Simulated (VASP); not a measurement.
Method: PBEsol GGA, VASP's PBE PAW potentials (set 64) (plane waves; VASP 6.6.1).

The input files of a VASP run:

**KPOINTS**
```
Automatic mesh
0
Gamma
16 16 16
0 0 0
```

**POSCAR**
```
NbN
1
   -0.0000000000     2.1887605939     2.1887605939
    2.1887605939    -0.0000000000     2.1887605939
    2.1887605939     2.1887605939    -0.0000000000
Nb N
1 1
Direct
  0.0000000000   0.0000000000   0.0000000000
  0.5000000000   0.5000000000   0.5000000000
```

INCAR:
```
! general
SYSTEM  = NbN
PREC    = Normal
ENCUT   = 450   ! plane-wave cut-off (eV)
LREAL   = .FALSE.   ! projection in real space or not
LASPH   = .TRUE.   ! aspherical one-centre terms

! electronic loop
EDIFF   = 1E-5   ! SCF stop (eV)
NELM    = 100   ! most electronic steps
NELMIN  = 4
ALGO    = Fast   ! Davidson, then RMM-DIIS
LMAXMIX = 4   ! l cut-off of mixed one-centre charges

! smearing
ISMEAR  = 1   ! Methfessel-Paxton
SIGMA   = 0.1

! functional
GGA     = PS   ! PBEsol

! ions
IBRION  = 2   ! conjugate gradients
NSW     = 20
ISIF    = 2
EDIFFG  = -0.03   ! ionic stop

! output
LWAVE   = .FALSE.
LCHARG  = .FALSE.
```

POTCAR, in this order: Nb_sv N (PBE.64 set). Program: vasp_std.

The resulting files:

File OSZICAR:
```
       N       E                     dE             d eps       ncg     rms          rms(c)
DAV:   1     0.146657641248E+03    0.14666E+03   -0.96652E+03  3786   0.130E+03
DAV:   2    -0.167584918380E+02   -0.16342E+03   -0.15819E+03  4493   0.457E+02
DAV:   3    -0.247031264032E+02   -0.79446E+01   -0.76531E+01  5249   0.865E+01
DAV:   4    -0.251443028087E+02   -0.44118E+00   -0.43258E+00  5702   0.201E+01
DAV:   5    -0.251569265097E+02   -0.12624E-01   -0.12620E-01  5520   0.267E+00    0.129E+01
RMM:   6    -0.219208376347E+02    0.32361E+01   -0.10319E+01  4263   0.236E+01    0.415E+00
RMM:   7    -0.218710165425E+02    0.49821E-01   -0.91351E-01  4487   0.925E+00    0.283E+00
RMM:   8    -0.218771194977E+02   -0.61030E-02   -0.44923E-01  4812   0.517E+00    0.911E-01
RMM:   9    -0.218892688552E+02   -0.12149E-01   -0.19301E-01  4966   0.296E+00    0.579E-01
RMM:  10    -0.218960868764E+02   -0.68180E-02   -0.71884E-02  4972   0.190E+00    0.590E-01
RMM:  11    -0.218988414652E+02   -0.27546E-02   -0.44147E-02  4972   0.141E+00    0.240E-01
RMM:  12    -0.219011899878E+02   -0.23485E-02   -0.22730E-02  5712   0.766E-01    0.334E-01
RMM:  13    -0.219020544039E+02   -0.86442E-03   -0.12492E-02  5638   0.535E-01    0.318E-01
RMM:  14    -0.219023364268E+02   -0.28202E-03   -0.60871E-03  5421   0.440E-01    0.228E-01
RMM:  15    -0.219026857969E+02   -0.34937E-03   -0.43874E-03  5277   0.330E-01    0.209E-01
RMM:  16    -0.219028689979E+02   -0.18320E-03   -0.22476E-03  4961   0.247E-01    0.195E-01
RMM:  17    -0.219030174826E+02   -0.14848E-03   -0.17105E-03  4491   0.193E-01    0.194E-01
RMM:  18    -0.219030909986E+02   -0.73516E-04   -0.91209E-04  4208   0.151E-01    0.191E-01
RMM:  19    -0.219031852610E+02   -0.94262E-04   -0.73362E-04  4005   0.118E-01    0.219E-01
RMM:  20    -0.219030784340E+02    0.10683E-03   -0.59037E-04  5526   0.264E-01    0.538E-02
RMM:  21    -0.219031052045E+02   -0.26770E-04   -0.36028E-04  5136   0.182E-01    0.375E-02
RMM:  22    -0.219031244398E+02   -0.19235E-04   -0.13998E-04  3539   0.913E-02    0.548E-02
RMM:  23    -0.219031302242E+02   -0.57843E-05   -0.98668E-05  3113   0.563E-02
   1 F= -.21903130E+02 E0= -.21902814E+02  d E =-.219031E+02
```

File OUTCAR:
```
------------------------ aborting loop because EDIFF is reached ----------------------------------------
  FORCE on cell =-STRESS in cart. coord.  units (eV):
  Direction    XX          YY          ZZ          XY          YZ          ZX
  --------------------------------------------------------------------------------------
  Total       -0.0497693     -0.0497693     -0.0497693     -0.0000000      0.0000000      0.0000000
  in kB       -3.8023111     -3.8023111     -3.8023111     -0.0000000      0.0000000      0.0000000
  external PRESSURE =      -3.8023111 kB  Pullay stress =       0.0000000 kB
  volume of cell :       20.97
      direct lattice vectors                 reciprocal lattice vectors
     0.000000000  2.188760594  2.188760594    -0.228439785  0.228439785  0.228439785
     2.188760594  0.000000000  2.188760594     0.228439785 -0.228439785  0.228439785
     2.188760594  2.188760594  0.000000000     0.228439785  0.228439785 -0.228439785
  FREE ENERGIE OF THE ION-ELECTRON SYSTEM (eV)
  ---------------------------------------------------
  free  energy   TOTEN  =       -21.9031302242 eV

  energy  without entropy=      -21.9021829141  energy(sigma->0) =      -21.90281445

 reached required accuracy - stopping structural energy minimisation
```
(Selected blocks of OUTCAR.)

File OUTCAR:
```
 val. band max:       14.0418439907   @ k =  -0.3125   0.3125   0.1250

 cond. band min:      14.0522919038   @ k =  -0.2500   0.3750   0.1250


 Fermi energy:        14.0514226998

 k-point     1 :       0.0000    0.0000    0.0000
  band No.  band energies     occupation
      1     -42.2380      2.00000
      2     -17.9065      2.00000
      3     -17.9065      2.00000
      4     -17.9065      2.00000
      5      -3.6037      2.00000
      6      10.6840      2.00000
      7      10.6846      2.00000
      8      10.6846      2.00000
      9      11.9848      2.00000
     10      11.9848      2.00000
     11      11.9849      2.00000
     12      13.8757      2.03226
     13      13.8759      2.03239

 k-point     2 :       0.0625    0.0000    0.0000
  band No.  band energies     occupation
      1     -42.2326      2.00000
      2     -17.9529      2.00000
      3     -17.9102      2.00000
      4     -17.9102      2.00000
      5      -3.5140      2.00000
      6      10.1960      2.00000
      7      10.3060      2.00000
      8      10.3064      2.00000
      9      12.1390      2.00000
     10      12.1390      2.00000
     11      12.2573      2.00000
     12      14.2942     -0.00318
     13      14.2942     -0.00318

 k-point     3 :       0.1250    0.0000    0.0000
  band No.  band energies     occupation
      1     -42.2170      2.00000
      2     -18.0833      2.00000
      3     -17.9209      2.00000
      4     -17.9209      2.00000
      5      -3.2576      2.00000
      6       9.2432      2.00000
      7       9.5693      2.00000
      8       9.5697      2.00000
      9      12.4741      2.00000
     10      12.4741      2.00000
     11      12.6559      2.00000
     12      15.2656     -0.00000
     13      15.2704     -0.00000

 k-point     4 :       0.1875    0.0000    0.0000
  band No.  band energies     occupation
      1     -42.1937      2.00000
      2     -18.2730      2.00000
      3     -17.9368      2.00000
...
```

At this cut-off the stress carries a Pulay error, which pulls relaxed volumes low.

The compound is NbN in the rock salt structure, the cubic δ form, which competes with hexagonal ones. It was relaxed first. VASP warned that the highest band is occupied, so more bands are needed.
